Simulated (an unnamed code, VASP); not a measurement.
## One calculation of CsB2P3, two programs

```
Cs B P
1.0
     3.06190    0.00000    0.00000
    -1.53095    2.65168    0.00000
     0.00000    0.00000    7.71918
Cs B P
1 2 3
Direct
  0.00000 0.00000 0.50000
  0.66667 0.33333 0.06524
  0.33333 0.66667 0.93476
  0.00000 0.00000 0.00000
  0.33333 0.66667 0.13047
  0.66667 0.33333 0.86953
```

Alike in both runs: task single point; functional PBE; k mesh 6 × 6 × 2; occupations gaussian, width 0.1 eV; no spin polarisation.

|  | VASP | unnamed code |
| --- | --- | --- |
| version | VASP 6.6.1 | unnamed code |
| potentials or method | VASP PAW PBE potentials, release 64 (Cs_sv, B, P) | scalar-relativistic, plane waves, PAW |
| plane-wave cutoff (eV) | 520 | 420 |
| valence electrons in the cell | 30 | 30 |

```tsv
	VASP	unnamed code	unnamed code less VASP
gap on the k mesh at the Fermi level (eV)	none	none	-
rms of the force components (eV/Å)	9.162	9.255	+0.0927
```

Atom by atom the forces differ by 0.093 eV/Å (rms over components). A gap of «none» marks a metal or a gap that the smearing closes. With one functional, cell and mesh, what is left measures potentials, basis and numerics.

Caveats: the k mesh is coarse (spacing up to 0.41 Å⁻¹), so the values aren't converged; forces of over 1 eV/Å show positions far from the minimum, so gaps and moduli don't describe the material at rest. Spin-orbit coupling is left out, which matters for the levels of Cs.

How long it took:

- unnamed code: 6.5 s of wall time on 1 thread of an Intel Xeon at 2.8 GHz (Skylake/Cascade Lake), started by `dft run input.yaml --threads 1 --pin off --max-ram 2048MiB --backend cpu --events-out ev --progress --plain --runs-dir out`.

Each time is that of a single run on a shared host, so it is rough. A time includes anything else that the run computed. The unnamed code was a development build. These times show the scale of the cost.
